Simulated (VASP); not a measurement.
Calculation: PBE GGA, VASP's PBE PAW potentials (set 64) (plane waves; VASP).

The input files of a VASP run:

KPOINTS:
```
Automatic mesh
0
Gamma
3 3 3
0 0 0
```

POSCAR:
```
FeSi
1
    4.4022100000     0.0000000000     0.0000000000
    0.0000000000     4.4022100000     0.0000000000
    0.0000000000     0.0000000000     4.4022100000
Fe Si
4 4
Direct
  0.8565740000   0.6431110000   0.3755340000
  0.6168820000   0.3636240000   0.8809160000
  0.3824400000   0.8693690000   0.6440600000
  0.1285310000   0.1246540000   0.1308230000
  0.1616040000   0.3334910000   0.6569850000
  0.3525100000   0.6718790000   0.1482510000
  0.6539320000   0.1567620000   0.3294180000
  0.8475290000   0.8371110000   0.8340130000
```

### INCAR
```
! general
SYSTEM   =  FeSi
PREC     =  Accurate
ENCUT    =  300
LREAL    =  .False.
LASPH    =  .True.

! electronic loop
EDIFF    =  1E-6
NELM     =  100
ALGO     =  Normal
LMAXMIX  =  4

! smearing
ISMEAR   =  -1
SIGMA    =  0.136

! functional
GGA      =  PE

! ions
ISIF     =  2

! output
LWAVE    =  .False.
LCHARG   =  .False.
```

POTCAR, in this order: Fe Si (PBE.64 set). Program: vasp_std.

What VASP printed:

**OUTCAR**
```
 ion  position               nearest neighbor table
   1  0.857  0.643  0.376-   8 2.19   5 2.28   7 2.33   6 2.40   6 2.44   7 2.44   8 2.53   3 2.60
                             4 2.66   2 2.71   2 2.75   3 2.78   4 2.79
   2  0.617  0.364  0.881-   6 2.14   7 2.18   5 2.24   8 2.33   8 2.54   5 2.60   7 2.60   3 2.62
                             4 2.63   3 2.67   1 2.71   4 2.72   1 2.75
   3  0.382  0.869  0.644-   8 2.22   7 2.22   5 2.26   6 2.35   6 2.39   8 2.50   5 2.55   1 2.60
                             2 2.62   4 2.67   2 2.67   4 2.76   1 2.78
   4  0.129  0.125  0.131-   8 2.20   6 2.23   7 2.27   5 2.28   7 2.48   5 2.50   6 2.60   2 2.63
                             1 2.66   3 2.67   2 2.72   3 2.76   1 2.79
   5  0.162  0.333  0.657-   2 2.24   3 2.26   1 2.28   4 2.28   4 2.50   3 2.55   2 2.60   8 2.70
                             7 2.72   8 2.73   6 2.76   7 2.77   6 2.82
   6  0.353  0.672  0.148-   2 2.14   4 2.23   3 2.35   3 2.39   1 2.40   1 2.44   4 2.60   7 2.64
                             8 2.68   8 2.72   7 2.75   5 2.76   5 2.82
   7  0.654  0.157  0.329-   2 2.18   3 2.22   4 2.27   1 2.33   1 2.44   4 2.48   2 2.60   6 2.64
                             5 2.72   8 2.73   6 2.75   8 2.76   5 2.77
   8  0.848  0.837  0.834-   1 2.19   4 2.20   3 2.22   2 2.33   3 2.50   1 2.53   2 2.54   6 2.68
                             5 2.70   6 2.72   5 2.73   7 2.73   7 2.76
  LATTYP: Found a simple cubic cell.
 ALAT       =     4.4022100000
 Subroutine PRICEL returns:
 Original cell was already a primitive cell.
 Subroutine GETGRP returns: Found  1 space group operations
The static configuration has the point symmetry C_1 .
The dynamic configuration has the point symmetry C_1 .
 Subroutine INISYM returns: Found  1 space group operations
 Subroutine IBZKPT returns following result:
 Found     14 irreducible k-points:

 Following reciprocal coordinates:
            Coordinates               Weight
  0.000000  0.000000  0.000000      1.000000
  0.333333  0.000000  0.000000      2.000000
  0.000000  0.333333  0.000000      2.000000
  0.000000  0.000000  0.333333      2.000000
  0.333333  0.333333  0.000000      2.000000
  0.000000  0.333333  0.333333      2.000000
  0.333333  0.000000  0.333333      2.000000
 -0.333333  0.333333  0.000000      2.000000
 -0.333333  0.000000  0.333333      2.000000
  0.000000 -0.333333  0.333333      2.000000
...
```

File OSZICAR:
```
       N       E                     dE             d eps       ncg     rms          rms(c)
DAV:   1     0.272813845312E+03    0.27281E+03   -0.13769E+04   812   0.119E+03
DAV:   2    -0.361849724200E+02   -0.30900E+03   -0.29909E+03   812   0.354E+02
DAV:   3    -0.648739093978E+02   -0.28689E+02   -0.26609E+02  1131   0.111E+02
DAV:   4    -0.660104576559E+02   -0.11365E+01   -0.11246E+01  1155   0.266E+01
DAV:   5    -0.660306351324E+02   -0.20177E-01   -0.20120E-01  1115   0.332E+00    0.328E+01
DAV:   6    -0.697736611955E+02   -0.37430E+01   -0.21489E+02  1218   0.155E+02    0.290E+01
DAV:   7    -0.600793453625E+02    0.96943E+01   -0.88097E+01  1223   0.134E+02    0.184E+01
DAV:   8    -0.593224169286E+02    0.75693E+00   -0.18618E+01  1218   0.682E+01    0.108E+01
DAV:   9    -0.586284199462E+02    0.69400E+00   -0.28432E+00  1261   0.267E+01    0.483E+00
DAV:  10    -0.586121251411E+02    0.16295E-01   -0.14190E+00  1248   0.193E+01    0.464E+00
DAV:  11    -0.584528447170E+02    0.15928E+00   -0.61031E-01  1248   0.115E+01    0.114E+00
DAV:  12    -0.584815954800E+02   -0.28751E-01   -0.16949E-01  1268   0.641E+00    0.229E+00
DAV:  13    -0.584512498438E+02    0.30346E-01   -0.12386E-01  1250   0.607E+00    0.307E-01
DAV:  14    -0.584506897607E+02    0.56008E-03   -0.74485E-03  1278   0.874E-01    0.141E-01
DAV:  15    -0.584506238680E+02    0.65893E-04   -0.79369E-04  1112   0.322E-01    0.679E-02
DAV:  16    -0.584505954132E+02    0.28455E-04   -0.25980E-04  1176   0.227E-01    0.255E-02
DAV:  17    -0.584505936772E+02    0.17360E-05   -0.19335E-05  1251   0.624E-02    0.990E-03
DAV:  18    -0.584505942270E+02   -0.54983E-06   -0.94346E-07   566   0.176E-02
   1 F= -.58450594E+02 E0= -.58264981E+02  d E =-.371225E+00
```

**OUTCAR**
```
------------------------ aborting loop because EDIFF is reached ----------------------------------------
  FORCE on cell =-STRESS in cart. coord.  units (eV):
  Direction    XX          YY          ZZ          XY          YZ          ZX
  --------------------------------------------------------------------------------------
  Total        6.2575363      6.0642807      6.8181377     -0.8313132      0.5346023      0.1292958
  in kB      117.5172704    113.8879074    128.0454305    -15.6121597     10.0398948      2.4281913
  external PRESSURE =     119.8168694 kB  Pullay stress =       0.0000000 kB
  volume of cell :       85.31
      direct lattice vectors                 reciprocal lattice vectors
     4.402210000  0.000000000  0.000000000     0.227158632  0.000000000  0.000000000
     0.000000000  4.402210000  0.000000000     0.000000000  0.227158632  0.000000000
     0.000000000  0.000000000  4.402210000     0.000000000  0.000000000  0.227158632
 POSITION                                       TOTAL-FORCE (eV/Angst)
 -----------------------------------------------------------------------------------
      3.77082      2.83111      1.65318         0.889872     -0.907002     -1.018319
      2.71564      1.60075      3.87798         1.551771     -0.145635     -1.782277
      1.68358      3.82714      2.83529        -1.568219     -0.576534     -0.592142
      0.56582      0.54875      0.57591         0.418584      1.198460      0.579029
      0.71141      1.46810      2.89219        -0.640737      0.550343     -0.321673
      1.55182      2.95775      0.65263        -0.949917     -0.219852      1.301187
      2.87875      0.69010      1.45017         0.140902      0.104493      1.016455
      3.73100      3.68514      3.67150         0.157743     -0.004273      0.817739
 -----------------------------------------------------------------------------------
    total drift:                                0.000785     -0.000184      0.001414
  FREE ENERGIE OF THE ION-ELECTRON SYSTEM (eV)
  ---------------------------------------------------
  free  energy   TOTEN  =       -58.4505942270 eV

  energy  without entropy=      -58.0793687347  energy(sigma->0) =      -58.26498148
```
(Selected blocks of OUTCAR.)

At this cut-off the stress carries a Pulay error, which pulls relaxed volumes low.

The structure comes from a computed database's FeSi entry; how it stands against other phases isn't given here. The cell was not relaxed at this level, atoms are displaced from their ideal sites. The k-mesh is coarse (spacing up to 0.48 per Å, 2π included), so the numbers may not be converged in it. The run is not spin-polarised, so no magnetic state was tried.
